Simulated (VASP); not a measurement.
OSZICAR of a VASP run on Mo:

File OSZICAR:
```
       N       E                     dE             d eps       ncg     rms          rms(c)
DAV:   1     0.156798423463E+04    0.15680E+04   -0.90819E+04  5704   0.132E+03
DAV:   2    -0.591491658662E+02   -0.16271E+04   -0.15858E+04  4940   0.454E+02
DAV:   3    -0.122192628595E+03   -0.63043E+02   -0.60850E+02  6076   0.742E+01
DAV:   4    -0.124422828063E+03   -0.22302E+01   -0.21615E+01  5776   0.107E+01
DAV:   5    -0.124519992713E+03   -0.97165E-01   -0.95471E-01  6016   0.179E+00    0.448E+01
DAV:   6    -0.128679590419E+03   -0.41596E+01   -0.75100E+01  5976   0.332E+01    0.262E+01
DAV:   7    -0.218547002040E+03   -0.89867E+02   -0.96189E+02  6348   0.723E+01    0.566E+01
DAV:   8    -0.142413437906E+03    0.76134E+02   -0.27384E+02  5792   0.377E+01    0.316E+01
DAV:   9    -0.118341230562E+03    0.24072E+02   -0.12040E+02  5976   0.221E+01    0.120E+01
DAV:  10    -0.116361060767E+03    0.19802E+01   -0.17256E+01  5960   0.893E+00    0.783E+00
DAV:  11    -0.116552528740E+03   -0.19147E+00   -0.15339E+00  5600   0.286E+00    0.715E+00
DAV:  12    -0.116335859121E+03    0.21667E+00   -0.14937E-01  6080   0.127E+00    0.625E+00
DAV:  13    -0.115918472043E+03    0.41739E+00   -0.75252E-01  5672   0.265E+00    0.268E+00
DAV:  14    -0.115844672047E+03    0.73800E-01   -0.28895E-01  6008   0.226E+00    0.110E+00
DAV:  15    -0.115833928832E+03    0.10743E-01   -0.81669E-02  5816   0.127E+00    0.644E-01
DAV:  16    -0.115830902214E+03    0.30266E-02   -0.19205E-02  5552   0.704E-01    0.416E-01
DAV:  17    -0.115830489281E+03    0.41293E-03   -0.53002E-03  5760   0.421E-01    0.349E-01
DAV:  18    -0.115830478175E+03    0.11106E-04   -0.20860E-03  5360   0.221E-01    0.292E-01
DAV:  19    -0.115829797024E+03    0.68115E-03   -0.24545E-03  5696   0.208E-01    0.137E-01
DAV:  20    -0.115829945795E+03   -0.14877E-03   -0.31574E-04  5808   0.773E-02    0.111E-01
DAV:  21    -0.115830030376E+03   -0.84582E-04   -0.72774E-05  4632   0.439E-02    0.914E-02
DAV:  22    -0.115830094055E+03   -0.63678E-04   -0.25952E-04  4952   0.614E-02    0.188E-02
DAV:  23    -0.115830222084E+03   -0.12803E-03   -0.43690E-05  4296   0.251E-02    0.111E-02
DAV:  24    -0.115830303901E+03   -0.81817E-04   -0.27743E-05  3696   0.160E-02    0.148E-02
DAV:  25    -0.115830333674E+03   -0.29773E-04   -0.54116E-06  3016   0.748E-03    0.978E-03
DAV:  26    -0.115830356966E+03   -0.23292E-04   -0.63030E-06  3056   0.890E-03    0.419E-03
DAV:  27    -0.115830376537E+03   -0.19570E-04   -0.30812E-06  2888   0.615E-03    0.112E-03
DAV:  28    -0.115830387333E+03   -0.10797E-04   -0.87694E-07  2704   0.293E-03    0.125E-03
DAV:  29    -0.115830399957E+03   -0.12623E-04   -0.89703E-07  2744   0.244E-03    0.194E-03
DAV:  30    -0.115830405600E+03   -0.56430E-05   -0.41499E-07  2696   0.235E-03
   1 F= -.11583041E+03 E0= -.11582990E+03  d E =-.115830E+03
       N       E                     dE             d eps       ncg     rms          rms(c)
DAV:   1    -0.115830234048E+03    0.16591E-03   -0.25193E-01  4584   0.259E+00    0.757E-02
DAV:   2    -0.115831091539E+03   -0.85749E-03   -0.82333E-03  4848   0.425E-01    0.593E-02
DAV:   3    -0.115831220465E+03   -0.12893E-03   -0.16208E-03  5956   0.207E-01    0.731E-02
DAV:   4    -0.115831019371E+03    0.20109E-03   -0.66931E-04  5496   0.139E-01    0.216E-02
DAV:   5    -0.115831033477E+03   -0.14105E-04   -0.11365E-04  4776   0.578E-02    0.262E-02
DAV:   6    -0.115831022460E+03    0.11017E-04   -0.57907E-05  4352   0.452E-02    0.565E-03
DAV:   7    -0.115831023010E+03   -0.55003E-06   -0.47196E-06  2756   0.116E-02
   2 F= -.11583102E+03 E0= -.11583058E+03  d E =-.617410E-03
       N       E                     dE             d eps       ncg     rms          rms(c)
DAV:   1    -0.115827335647E+03    0.36868E-02   -0.13836E+00  4496   0.606E+00    0.178E-01
DAV:   2    -0.115832048267E+03   -0.47126E-02   -0.45195E-02  4840   0.995E-01    0.138E-01
DAV:   3    -0.115832791917E+03   -0.74365E-03   -0.90462E-03  6060   0.493E-01    0.174E-01
DAV:   4    -0.115831648848E+03    0.11431E-02   -0.37449E-03  6176   0.324E-01    0.501E-02
DAV:   5    -0.115831724200E+03   -0.75352E-04   -0.60137E-04  5788   0.132E-01    0.601E-02
DAV:   6    -0.115831664871E+03    0.59329E-04   -0.30767E-04  5600   0.102E-01    0.133E-02
DAV:   7    -0.115831667105E+03   -0.22342E-05   -0.24701E-05  3892   0.248E-02
   3 F= -.11583167E+03 E0= -.11583137E+03  d E =-.126151E-02
       N       E                     dE             d eps       ncg     rms          rms(c)
DAV:   1    -0.115831184784E+03    0.48009E-03   -0.31576E-01  4432   0.289E+00    0.838E-02
DAV:   2    -0.115832214697E+03   -0.10299E-02   -0.10170E-02  4560   0.467E-01    0.586E-02
DAV:   3    -0.115832427772E+03   -0.21307E-03   -0.17713E-03  6000   0.213E-01    0.841E-02
DAV:   4    -0.115832170073E+03    0.25770E-03   -0.78933E-04  5744   0.147E-01    0.269E-02
DAV:   5    -0.115832181943E+03   -0.11870E-04   -0.68978E-05  4628   0.417E-02    0.177E-02
DAV:   6    -0.115832178216E+03    0.37274E-05   -0.35298E-05  4040   0.353E-02
   4 F= -.11583218E+03 E0= -.11583188E+03  d E =-.511111E-03
       N       E                     dE             d eps       ncg     rms          rms(c)
DAV:   1    -0.115832059075E+03    0.12287E-03   -0.10283E-01  4516   0.165E+00    0.480E-02
DAV:   2    -0.115832390697E+03   -0.33162E-03   -0.33032E-03  4552   0.266E-01    0.318E-02
DAV:   3    -0.115832462614E+03   -0.71917E-04   -0.54387E-04  5868   0.118E-01    0.469E-02
DAV:   4    -0.115832380696E+03    0.81918E-04   -0.25661E-04  4936   0.841E-02    0.156E-02
DAV:   5    -0.115832385905E+03   -0.52092E-05   -0.29323E-05  4040   0.287E-02
   5 F= -.11583239E+03 E0= -.11583208E+03  d E =-.718800E-03
       N       E                     dE             d eps       ncg     rms          rms(c)
DAV:   1    -0.115831322506E+03    0.10582E-02   -0.41168E-01  4424   0.331E+00    0.972E-02
DAV:   2    -0.115832660855E+03   -0.13383E-02   -0.13274E-02  4496   0.533E-01    0.660E-02
DAV:   3    -0.115832955311E+03   -0.29446E-03   -0.22812E-03  6016   0.242E-01    0.967E-02
DAV:   4    -0.115832610584E+03    0.34473E-03   -0.10721E-03  6016   0.171E-01    0.308E-02
DAV:   5    -0.115832622171E+03   -0.11588E-04   -0.69247E-05  4952   0.411E-02    0.145E-02
DAV:   6    -0.115832621086E+03    0.10859E-05   -0.24200E-05  3784   0.308E-02
   6 F= -.11583262E+03 E0= -.11583229E+03  d E =-.953980E-03
```

Q: Which electronic solver shows in the log?

A: It is blocked Davidson (ALGO = Normal, or the opening steps of other solvers). The INCAR had ALGO = Normal.

Q: Can the final energy be trusted as converged?

A: The calculation finished and met its thresholds. It stopped with EDIFF = 1E-5, NELM = 100, NSW = 120 and EDIFFG = -0.03 after 6 ionic steps (PBE GGA, plane waves, VASP's PBE PAW potentials (set 64)).

The cell is a thin slab with vacuum, built from Mo (bcc): (211) face.
